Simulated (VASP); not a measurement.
Input and output of a VASP r²SCAN single-point calculation on KH (distorted zincblende)

INCAR

```
ENCUT = 520
LASPH = .TRUE.
ISMEAR = -1
ALGO = Normal
METAGGA = R2SCAN
LWAVE = .FALSE.
IBRION = -1
LREAL = .FALSE.
EDIFF = 1E-7
ISIF = 2
LCHARG = .FALSE.
PREC = Accurate
NELM = 120
NBANDS = 12
SIGMA = 0.02
NSW = 0
```

KPOINTS

```
KPOINTS created by Atomic Simulation Environment
0
Gamma
6 6 6
0 0 0
```

POSCAR

```
K  H
 1.0000000000000000
    -0.1191000000000000    3.0638000000000001    3.1633000000000000
     3.0708000000000002   -0.1117000000000000    3.1558999999999999
     3.0148000000000001    3.0004000000000000   -0.0557000000000000
 K   H
   1   1
Cartesian
  5.9457571500000004  5.8706438299999997  6.1541123700000000
  1.3987593400000000  1.5447121100000001  1.6094049500000001
```

VASP ran with the recommended PBE PAW datasets (10 valence electrons in the cell).

Command

```
mpirun -np 1 vasp_std
```

OSZICAR

```
N       E                     dE             d eps       ncg     rms          rms(c)
DAV:   1     0.356506089940E+02    0.35651E+02   -0.44135E+03  2696   0.714E+02
DAV:   2    -0.105259110704E+02   -0.46177E+02   -0.45218E+02  3152   0.192E+02
DAV:   3    -0.129109850183E+02   -0.23851E+01   -0.23774E+01  5072   0.296E+01
DAV:   4    -0.129291576386E+02   -0.18173E-01   -0.18165E-01  3416   0.284E+00
DAV:   5    -0.129295254626E+02   -0.36782E-03   -0.36781E-03  4232   0.237E-01    0.430E+00
DAV:   6    -0.995754687954E+01    0.29720E+01   -0.10631E+00  3656   0.812E+00    0.221E+00
DAV:   7    -0.980844885243E+01    0.14910E+00   -0.96253E-01  3260   0.349E+00    0.947E-01
DAV:   8    -0.983327445591E+01   -0.24826E-01   -0.66517E-02  3068   0.139E+00    0.654E-01
DAV:   9    -0.984830788260E+01   -0.15033E-01   -0.29492E-02  2784   0.133E+00    0.498E-01
DAV:  10    -0.984479609370E+01    0.35118E-02   -0.59344E-03  3104   0.403E-01    0.146E-01
DAV:  11    -0.984477836420E+01    0.17730E-04   -0.76359E-04  3544   0.161E-01    0.505E-02
DAV:  12    -0.984478442973E+01   -0.60655E-05   -0.68995E-05  3268   0.549E-02    0.955E-03
DAV:  13    -0.984478807193E+01   -0.36422E-05   -0.84756E-06  3272   0.216E-02    0.372E-03
DAV:  14    -0.984478787881E+01    0.19312E-06   -0.52101E-07  3768   0.490E-03    0.152E-03
DAV:  15    -0.984478778239E+01    0.96416E-07   -0.82207E-08  3316   0.224E-03
   1 F= -.98447878E+01 E0= -.98447878E+01  d E =-.988128E-11
```

From OUTCAR

```
k-points           NKPTS =    112   k-points in BZ     NKDIM =    112   number of bands    NBANDS=     12

   NELECT =      10.0000    total number of electrons

   dimension x,y,z NGX =    36 NGY =   36 NGZ =   32
   dimension x,y,z NGXF=    72 NGYF=   72 NGZF=   64

  energy-cutoff  :      520.00
  volume of cell :       61.01
      direct lattice vectors                 reciprocal lattice vectors
    -0.119100000  3.063800000  3.163300000    -0.155096338  0.158746606  0.156532790
     3.070800000 -0.111700000  3.155900000     0.158359274 -0.156200093  0.157249213
     3.014800000  3.000400000 -0.055700000     0.164269062  0.165372816 -0.153986277

 k-points in reciprocal lattice and weights: KPOINTS created by Atomic Simulation Env
   0.00000000  0.00000000  0.00000000       0.005
   0.16666667  0.00000000  0.00000000       0.009
   0.33333333 -0.00000000 -0.00000000       0.009
   0.50000000 -0.00000000  0.00000000       0.005
   0.00000000  0.16666667  0.00000000       0.009
   0.16666667  0.16666667  0.00000000       0.009
   0.33333333  0.16666667 -0.00000000       0.009
   0.50000000  0.16666667 -0.00000000       0.009
   ...

 E-fermi :  -1.9182

 k-point     1 :       0.0000    0.0000    0.0000
  band No.  band energies     occupation
      1     -32.8239      2.00000
      2     -15.5072      2.00000
      3     -15.5017      2.00000
      4     -15.4552      2.00000
      5      -3.8354      2.00000
      6       3.4641      0.00000
      7       5.0363      0.00000
      8       5.1420      0.00000
      9       5.5017      0.00000
     10       6.8137      0.00000
     11       7.0482      0.00000
     12      10.5284      0.00000

 k-point     2 :       0.1667    0.0000    0.0000
  band No.  band energies     occupation
      1     -32.8217      2.00000
      2     -15.5114      2.00000
      3     -15.5059      2.00000
      4     -15.4895      2.00000
      5      -3.5835      2.00000
      6       2.6173      0.00000
      7       5.1608      0.00000
      8       5.6072      0.00000
      9       6.0938      0.00000
     10       6.6349      0.00000
     11       6.8550      0.00000
     12       9.3970      0.00000

 k-point     3 :       0.3333   -0.0000   -0.0000
  band No.  band energies     occupation
      1     -32.8175      2.00000
      2     -15.5606      2.00000
      3     -15.5185      2.00000
      4     -15.5115      2.00000
      5      -3.0211      2.00000
      6       1.7325      0.00000
      7       5.0787      0.00000
      8       5.5504      0.00000
      9       6.4018      0.00000
     10       7.0080      0.00000
     11       7.2118      0.00000
     12       8.5712      0.00000

 k-point     4 :       0.5000   -0.0000    0.0000
  band No.  band energies     occupation
      1     -32.8153      2.00000
      2     -15.5941      2.00000
      3     -15.5225      2.00000
      4     -15.5151      2.00000
      5      -2.6992      2.00000
      6       1.4082      0.00000
      7       4.9379      0.00000
      8       5.4084      0.00000
      9       6.1172      0.00000
     10       7.7305      0.00000
     11       7.8315      0.00000
     12       8.1044      0.00000

 k-point     5 :       0.0000    0.1667    0.0000
  band No.  band energies     occupation
      1     -32.8218      2.00000
      2     -15.5346      2.00000
      3     -15.5099      2.00000
      4     -15.4601      2.00000
      5      -3.5956      2.00000
      6       2.6573      0.00000
      7       5.0479      0.00000
      8       5.5718      0.00000
      9       6.1402      0.00000
     10       6.6340      0.00000
     11       6.8694      0.00000
     12       9.3474      0.00000

 k-point     6 :       0.1667    0.1667    0.0000
  band No.  band energies     occupation
      1     -32.8209      2.00000
      2     -15.5303      2.00000
      3     -15.5151      2.00000
      4     -15.4750      2.00000
      5      -3.5106      2.00000
      6       2.5628      0.00000
      7       5.0850      0.00000
      8       5.5548      0.00000
      9       5.6620      0.00000
     10       6.7643      0.00000
     11       7.2348      0.00000
     12      10.3291      0.00000

 k-point     7 :       0.3333    0.1667   -0.0000
  band No.  band energies     occupation
      1     -32.8173      2.00000
      2     -15.5537      2.00000
      3     -15.5228      2.00000
      4     -15.5143      2.00000
      5      -3.0516      2.00000
      6       1.9468      0.00000
      7       4.5413      0.00000
      8       5.7307      0.00000
      9       5.8423      0.00000
     10       7.4672      0.00000
     11       7.6250      0.00000
     12       8.8321      0.00000

 k-point     8 :       0.5000    0.1667   -0.0000
  band No.  band energies     occupation
      1     -32.8145      2.00000
      2     -15.5834      2.00000
      3     -15.5364      2.00000
      4     -15.5251      2.00000
      5      -2.6413      2.00000
      6       1.6645      0.00000
      7       3.9273      0.00000
      8       5.6428      0.00000
      9       6.3263      0.00000
     10       7.6116      0.00000
     11       7.9216      0.00000
     12       8.3340      0.00000

 k-point     9 :      -0.3333    0.1667    0.0000
  band No.  band energies     occupation
      1     -32.8154      2.00000
      2     -15.5708      2.00000
      3     -15.5400      2.00000
      4     -15.5189      2.00000
      5      -2.7499      2.00000
      6       1.7433      0.00000
      7       3.9388      0.00000
      8       5.7140      0.00000
      9       6.8319      0.00000
     10       7.0374      0.00000
     11       7.8840      0.00000
     12       8.2232      0.00000

 k-point    10 :      -0.1667    0.1667    0.0000
  band No.  band energies     occupation
      1     -32.8190      2.00000
      2     -15.5499      2.00000
      3     -15.5139      2.00000
      4     -15.4959      2.00000
      5      -3.2416      2.00000
      6       2.1065      0.00000
      7       4.5843      0.00000
      8       5.9086      0.00000
      9       6.3058      0.00000
     10       6.8987      0.00000
     11       7.3635      0.00000
     12       8.8117      0.00000

 k-point    11 :       0.0000    0.3333    0.0000
  band No.  band energies     occupation
      1     -32.8176      2.00000
      2     -15.5983      2.00000
      3     -15.5173      2.00000
      4     -15.4685      2.00000
      5      -3.0627      2.00000
      6       1.7734      0.00000
      7       4.9753      0.00000
      8       5.4782      0.00000
      9       6.4946      0.00000
     10       6.9621      0.00000
     11       7.2276      0.00000
     12       8.5503      0.00000

 k-point    12 :       0.1667    0.3333    0.0000
  band No.  band energies     occupation
      1     -32.8174      2.00000
      2     -15.5840      2.00000
      3     -15.5241      2.00000
      4     -15.4783      2.00000
      5      -3.0760      2.00000
      6       1.9498      0.00000
      7       4.4875      0.00000
      8       5.6971      0.00000
      9       5.9069      0.00000
     10       7.4924      0.00000
     11       7.6022      0.00000
     12       8.8794      0.00000

 k-point    13 :       0.3333    0.3333   -0.0000
  band No.  band energies     occupation
      1     -32.8150      2.00000
      2     -15.5905      2.00000
      3     -15.5344      2.00000
      4     -15.5048      2.00000
      5      -2.7975      2.00000
      6       1.8199      0.00000
      7       3.9386      0.00000
      8       5.6016      0.00000
      9       6.2112      0.00000
     10       7.6555      0.00000
     11       8.3994      0.00000
     12       9.0788      0.00000

 k-point    14 :       0.5000    0.3333   -0.0000
  band No.  band energies     occupation
      1     -32.8129      2.00000
      2     -15.6006      2.00000
      3     -15.5388      2.00000
      4     -15.5310      2.00000
      5      -2.4964      2.00000
      6       1.8924      0.00000
      7       3.2250      0.00000
      8       5.7147      0.00000
      9       6.3080      0.00000
     10       7.8354      0.00000
     11       8.0413      0.00000
     12       8.8060      0.00000

 k-point    15 :      -0.3333    0.3333   -0.0000
  band No.  band energies     occupation
      1     -32.8131      2.00000
      2     -15.5923      2.00000
      3     -15.5471      2.00000
      4     -15.5291      2.00000
      5      -2.4957      2.00000
      6       2.2080      0.00000
      7       2.8205      0.00000
      8       5.8995      0.00000
      9       6.0126      0.00000
     10       7.3458      0.00000
     11       8.4860      0.00000
     12       8.6785      0.00000

 ...

  Total       -0.0604692     -0.0917752     -0.1226694      0.0010369      0.1352373     -0.1087746
  in kB       -1.5879233     -2.4100184     -3.2213027      0.0272295      3.5513355     -2.8564228
  external PRESSURE =      -2.4064148 kB  Pullay stress =       0.0000000 kB

 POSITION                                       TOTAL-FORCE (eV/Angst)
 -----------------------------------------------------------------------------------
      5.94576      5.87064      6.15411        -0.119332      0.124824      0.112988
      1.39876      1.54471      1.60940         0.119332     -0.124824     -0.112988
 -----------------------------------------------------------------------------------
    total drift:                               -0.000199      0.000622      0.000272

  FREE ENERGIE OF THE ION-ELECTRON SYSTEM (eV)
  ---------------------------------------------------
  free  energy   TOTEN  =        -9.8447877824 eV

  energy  without entropy=       -9.8447877824  energy(sigma->0) =       -9.84478778
```

The gap between bands v and c on the k mesh is 3.76 eV, the least direct gap on the k mesh is 4.11 eV and the pressure is -0.2 GPa. The largest force is 0.21 eV/Å.

Band v is the last that the valence electrons fill when counted band by band, and c is the next.

The run took about 2.1 min on one core of a shared host (Intel Xeon 6975P-C) and held 0.24 GiB at most.
